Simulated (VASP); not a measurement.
Here is the system:

```yaml
crystal:
  lattice:
    - [3.77257, 0.00000, 0.00000]
    - [-1.88628, 3.26714, 0.00000]
    - [0.00000, 0.00000, 16.52561]
  atoms:
    - { symbol: Ga, position: [0.32342, 0.64376, 0.17733] }
    - { symbol: Ga, position: [0.66507, 0.32817, 0.82542] }
    - { symbol: Ga, position: [0.66013, 0.33498, 0.67334] }
    - { symbol: Ga, position: [0.36031, 0.67645, 0.33063] }
    - { symbol: Se, position: [0.32064, 0.67622, 0.60586] }
    - { symbol: Se, position: [0.66628, 0.34841, 0.39499] }
    - { symbol: Se, position: [0.65803, 0.31397, 0.10507] }
    - { symbol: Se, position: [0.34612, 0.67805, 0.88736] }
```

These are LDA (Ceperley-Alder, Perdew-Zunger), VASP's LDA PAW potentials (set 64) (plane waves; VASP) values and carry that method's errors. Run with 300 eV cut-off, 5×5×1 Γ-centred mesh, Gaussian smearing of 0.010 eV, potentials Ga_d Se.

At this cut-off the stress carries a Pulay error, which pulls relaxed volumes low.

**Question.** What does the run give for the energy per atom (σ→0), pressure?

**Answer.** 
```json
{
  "energy per atom (σ→0)": "-4.376 eV/atom",
  "pressure": "-1.10 GPa"
}
```

Total energies compare only between runs with the same potentials, cut-off and functional.

The structure comes from a computed database's GaSe entry, a phase known from measurement. The cell was not relaxed at this level, atoms are displaced from their ideal sites.
